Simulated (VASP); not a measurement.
```
Se
1.0
    1.79281     1.03508     3.32455
   -1.79281     1.03508     3.32455
    0.00000    -2.07016     3.32455
Se
2
Cartesian
  0.00000   0.00000   2.26941
  0.00000   0.00000   7.70425
```

The numbers are results of r2SCAN meta-GGA, VASP's PBE PAW potentials (set 64) (plane waves; VASP 6.6.1), not measurements. Settings: 400 eV cut-off, 8×8×8 Γ-centred mesh, Gaussian smearing of 0.050 eV, potentials Se.

Energy and stress use the plane-wave basis of the starting cell.

**Question.** The ions, cell shape and volume are relaxed. Give the cell that the relaxation ends in.

**Answer.** 
```
Se
1.0
    1.98022     1.14328     3.27321
   -1.98022     1.14328     3.27321
    0.00000    -2.28657     3.27321
Se
2
Direct
  0.24998   0.24998   0.24998
  0.75002   0.75002   0.75002
```
Space group R-3m (166), at a tolerance of 0.03 Å.

**Question.** How do energy and volume change from the first to the last step?

**Answer.** The energy (σ→0) changes by -801.8 meV/atom and the volume by +20.1 %, in 17 ionic steps.

```csv
step,E(σ→0) (eV),max force (eV/Å),pressure (GPa),volume (Å³)
1,-26.5021,4.546,33.13,37.02
2,-27.2458,0.004,-11.68,61.44
3,-27.9084,0.891,-4.31,48.57
4,-27.9115,0.976,-3.61,48.05
5,-27.9117,1.037,-3.10,47.70
6,-28.0467,0.681,-1.34,45.54
7,-28.0958,0.083,2.21,43.27
8,-28.0968,0.174,1.63,43.56
9,-28.1045,0.043,-0.52,44.73
10,-28.1048,0.007,-0.14,44.52
11,-28.1053,0.015,-0.03,44.45
12,-28.1056,0.027,0.14,44.37
13,-28.1057,0.010,-0.10,44.51
14,-28.1057,0.012,-0.06,44.49
15,-28.1057,0.012,-0.06,44.50
16,-28.1057,0.011,-0.07,44.50
17,-28.1057,0.003,-0.01,44.46
```

The structure was generated: Se was put into the A7 type (R-3m), which need not be its known phase. This run relaxes it. Symmetry was kept, so distortions that lower it aren't found.
